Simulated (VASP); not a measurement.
Computed with PBE GGA, VASP's PBE PAW potentials (set 64) (plane waves; VASP 6.6.1).

A VASP calculation is set up with these files.

**INCAR**
```
SYSTEM = IrO2
PREC = Accurate; ENCUT = 620; LREAL = F
LASPH = T
EDIFF = 1E-6; NELM = 100; ALGO = Normal
LMAXMIX = 6
ISMEAR = 1; SIGMA = 0.1
GGA = PE
IBRION = 2; NSW = 40; ISIF = 3
EDIFFG = -0.02; PSTRESS = 300
LWAVE = F; LCHARG = F
```

**KPOINTS**
```
Automatic
0
gamma
  7 7 10
0 0 0
```

**POSCAR**
```
IrO2
1
    4.3692531259     0.0000000000     0.0000000000
    0.0000000000     4.3692531259     0.0000000000
    0.0000000000     0.0000000000     3.1400769886
Ir O
2 4
Direct
  1.0000000000   1.0000000000   1.0000000000
  0.5000000000   0.5000000000   0.5000000000
  0.3098163088   0.3098163088   0.0000000000
  0.8098163088   0.1901836912   0.5000000000
  0.1901836912   0.8098163088   0.5000000000
  0.6901836912   0.6901836912   1.0000000000
```

POTCAR, in this order: Ir O (PBE.64 set). Program: vasp_std.

The run wrote:

File OSZICAR:
```
       N       E                     dE             d eps       ncg     rms          rms(c)
DAV:   1     0.544122441496E+03    0.54412E+03   -0.24186E+04  3000   0.195E+03
DAV:   2     0.194496167935E+02   -0.52467E+03   -0.51430E+03  3055   0.519E+02
DAV:   3    -0.468364206713E+02   -0.66286E+02   -0.64641E+02  4453   0.180E+02
DAV:   4    -0.494851245764E+02   -0.26487E+01   -0.26190E+01  3588   0.347E+01
DAV:   5    -0.495587481675E+02   -0.73624E-01   -0.73564E-01  3994   0.607E+00    0.587E+01
DAV:   6    -0.423268102789E+02    0.72319E+01   -0.47057E+01  4527   0.626E+01    0.253E+01
DAV:   7    -0.418799372523E+02    0.44687E+00   -0.48666E+00  4578   0.268E+01    0.170E+01
DAV:   8    -0.417675000785E+02    0.11244E+00   -0.40796E-01  4764   0.734E+00    0.680E-01
DAV:   9    -0.417653602951E+02    0.21398E-02   -0.29896E-02  3618   0.126E+00    0.239E-01
DAV:  10    -0.417650174304E+02    0.34286E-03   -0.34822E-03  3901   0.764E-01    0.164E-01
DAV:  11    -0.417650165452E+02    0.88525E-06   -0.76903E-04  4621   0.252E-01    0.749E-02
DAV:  12    -0.417650000590E+02    0.16486E-04   -0.11142E-04  4086   0.927E-02    0.138E-02
DAV:  13    -0.417650016355E+02   -0.15765E-05   -0.81661E-06  3435   0.232E-02    0.573E-03
DAV:  14    -0.417650013810E+02    0.25446E-06   -0.35702E-07  1961   0.561E-03
   1 F= -.30540543E+02 E0= -.30540449E+02  d E =-.305405E+02
```

**OUTCAR**
```
------------------------ aborting loop because EDIFF is reached ----------------------------------------
  FORCE on cell =-STRESS in cart. coord.  units (eV):
  Direction    XX          YY          ZZ          XY          YZ          ZX
  --------------------------------------------------------------------------------------
  Total       11.2282732     11.2282732     11.2198111     -0.0000000      0.0000000      0.0000000
  in kB      300.1019698    300.1019698    299.8758006     -0.0000000      0.0000000      0.0000000
  external PRESSURE =       0.0265801 kB  Pullay stress =     300.0000000 kB
  volume of cell :       59.95
      direct lattice vectors                 reciprocal lattice vectors
     4.369253126  0.000000000  0.000000000     0.228872068  0.000000000  0.000000000
     0.000000000  4.369253126  0.000000000     0.000000000  0.228872068  0.000000000
     0.000000000  0.000000000  3.140076989     0.000000000  0.000000000  0.318463529
  FREE ENERGIE OF THE ION-ELECTRON SYSTEM (eV)
  ---------------------------------------------------
  free  energy   TOTEN  =       -41.7650013810 eV

  energy  without entropy=      -41.7647176939  energy(sigma->0) =      -41.76490682
  enthalpy is  TOTEN    =       -30.5405433658 eV   P V=       11.2244580153

 reached required accuracy - stopping structural energy minimisation
```
(Selected blocks of OUTCAR.)

The compound is IrO2 in the rutile structure. It was relaxed first under an external pressure of 30 GPa.
